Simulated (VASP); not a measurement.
Consider the following.

```
CELL_PARAMETERS angstrom
      5.43202     0.00000     0.00000
      2.71601     4.70427     0.00000
      0.00000     0.00000    20.40665
ATOMIC_POSITIONS crystal
  Ru 0.83395 0.33377 0.34669
  Ru 0.33228 0.33377 0.34669
  Ru 0.83393 0.83214 0.34662
  Ru 0.33429 0.83142 0.34625
  Ru 0.00144 0.99876 0.44807
  Ru 0.49980 0.99876 0.44807
  Ru 0.00104 0.49792 0.44771
  Ru 0.50008 0.49984 0.44846
  Ru 0.83304 0.33263 0.55307
  Ru 0.33433 0.33263 0.55307
  Ru 0.83395 0.83209 0.55189
  Ru 0.33235 0.83530 0.55330
  Ru 0.99483 0.00137 0.65549
  Ru 0.50380 0.00137 0.65549
  Ru 0.99907 0.50185 0.65384
  Ru 0.50033 0.49935 0.65458
  H  0.24816 0.00368 0.71291
```

The numbers are results of PBE GGA, VASP's PBE PAW potentials (set 64) (plane waves; VASP 6.6.1), not measurements. Settings: PREC = Normal, 400 eV cut-off, 6×6×1 Γ-centred mesh, first-order Methfessel-Paxton smearing of 0.10 eV, potentials Ru H.

Question: What does the run give for the energy per atom (σ→0), band gap (on the k-mesh) with the smallest direct gap where there is one?

Answer: 
```json
{
 "band gap (on the k-mesh)": "none (metal, semimetal or under 0.01 eV)",
 "energy per atom (σ→0)": "-8442 meV/atom"
}
```

Only differences to runs with the same potentials and settings are physical.

The cell is a thin slab with vacuum, built from Ru (hcp): (001) face, H adsorbed.
